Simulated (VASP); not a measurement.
VASP input:

POSCAR:
```
TiS2
1
    1.7391000000    -3.0122100000     0.0000000000
    1.7391000000     3.0122100000     0.0000000000
    0.0000000000     0.0000000000     5.8140000000
Ti S
1 2
Direct
  0.0000000000   0.0000000000   0.0000000000
  0.3333330000   0.6666670000   0.2500000000
  0.6666670000   0.3333330000   0.7500000000
```

**INCAR**
```
SYSTEM = TiS2
PREC = Accurate
ENCUT = 520
EDIFF = 1E-6
NELM = 60
ALGO = Normal
LREAL = .FALSE.
LASPH = .TRUE.
ISMEAR = 1
SIGMA = 0.1
GGA = PE
LMAXMIX = 4
LWAVE = .FALSE.
LCHARG = .FALSE.
ISIF = 2
```

### KPOINTS
```
Automatic mesh
0
Gamma
8 8 4
0 0 0
```

POTCAR, in this order: S Ti_sv (PBE.64 set). Program: vasp_std.

Output of the run:

standard output:
```
 POSCAR found type information on POSCAR TiS
 POSCAR found :  2 types and       3 ions
 Reading from existing POTCAR
 Reading from existing POTCAR
 WARNING: type information on POSCAR and POTCAR are incompatible
 POTCAR overwrites the type information in POSCAR
 typ   1 type information:  Ti S
 WARNING: type information on POSCAR and POTCAR are incompatible
 POTCAR overwrites the type information in POSCAR
 typ   2 type information:  S  Ti
 LDA part: xc-table for (Slater+PW92), standard interpolation
 POSCAR, INCAR and KPOINTS ok, starting setup
 WAVECAR not read
 entering main loop
       N       E                     dE             d eps       ncg     rms          rms(c)
DAV:   1     0.329870010950E+03    0.32987E+03   -0.15677E+04  1330   0.175E+03
DAV:   2     0.188878329334E+02   -0.31098E+03   -0.30458E+03  1339   0.504E+02
DAV:   3    -0.216168812866E+02   -0.40505E+02   -0.39693E+02  2349   0.150E+02
DAV:   4    -0.251053317155E+02   -0.34885E+01   -0.34649E+01  1980   0.404E+01
DAV:   5    -0.253297689207E+02   -0.22444E+00   -0.22401E+00  2228   0.846E+00    0.137E+01
DAV:   6    -0.216844895279E+02    0.36453E+01   -0.26599E+01  1676   0.444E+01    0.474E+00
DAV:   7    -0.216751538637E+02    0.93357E-02   -0.13611E+00  1750   0.101E+01    0.292E+00
DAV:   8    -0.216677525890E+02    0.74013E-02   -0.12013E-01  1850   0.314E+00    0.357E-01
DAV:   9    -0.216671513053E+02    0.60128E-03   -0.14361E-02  2129   0.767E-01    0.239E-01
DAV:  10    -0.216676340484E+02   -0.48274E-03   -0.20357E-03  1855   0.479E-01    0.116E-01
DAV:  11    -0.216676810783E+02   -0.47030E-04   -0.26797E-04  2177   0.186E-01    0.372E-02
DAV:  12    -0.216676827873E+02   -0.17090E-05   -0.63717E-05  2132   0.100E-01    0.743E-03
DAV:  13    -0.216676827387E+02    0.48558E-07   -0.30280E-06  1796   0.217E-02
   1 F= -.21667683E+02 E0= -.21669019E+02  d E =0.400731E-02
```

**OUTCAR**
```
------------------------ aborting loop because EDIFF is reached ----------------------------------------
  FORCE on cell =-STRESS in cart. coord.  units (eV):
  Direction    XX          YY          ZZ          XY          YZ          ZX
  --------------------------------------------------------------------------------------
  Total       -4.3081122     -4.3081135     -7.6262320      0.0000000      0.0000000      0.0000000
  in kB     -113.3137898   -113.3138229   -200.5883793      0.0000000      0.0000000      0.0000000
  external PRESSURE =    -142.4053307 kB  Pullay stress =       0.0000000 kB
  volume of cell :       60.91
      direct lattice vectors                 reciprocal lattice vectors
     1.739100000 -3.012210000  0.000000000     0.287505031 -0.165991083  0.000000000
     1.739100000  3.012210000  0.000000000     0.287505031  0.165991083  0.000000000
     0.000000000  0.000000000  5.814000000     0.000000000  0.000000000  0.171998624
  FREE ENERGIE OF THE ION-ELECTRON SYSTEM (eV)
  ---------------------------------------------------
  free  energy   TOTEN  =       -21.6676827387 eV

  energy  without entropy=      -21.6716900486  energy(sigma->0) =      -21.66901851
```
(Selected blocks of OUTCAR.)

Question: Read the log: what went wrong, and how is it fixed?

Answer: The cause: POTCAR lists the elements in another order than POSCAR. The run ends without an error. Against the sound run, the pressure falls by 9.52 GPa. To mend it, use POTCAR Ti_sv S of the PBE.64 set.

The mended run (PBE GGA, plane waves, VASP's PBE PAW potentials (set 64)) converges, and its OSZICAR ends with
```
   1 F= -.19873936E+02 E0= -.19874195E+02  d E =0.777696E-03
```

The compound is TiS2 in the 1T layered structure. The cell was not relaxed at this level.
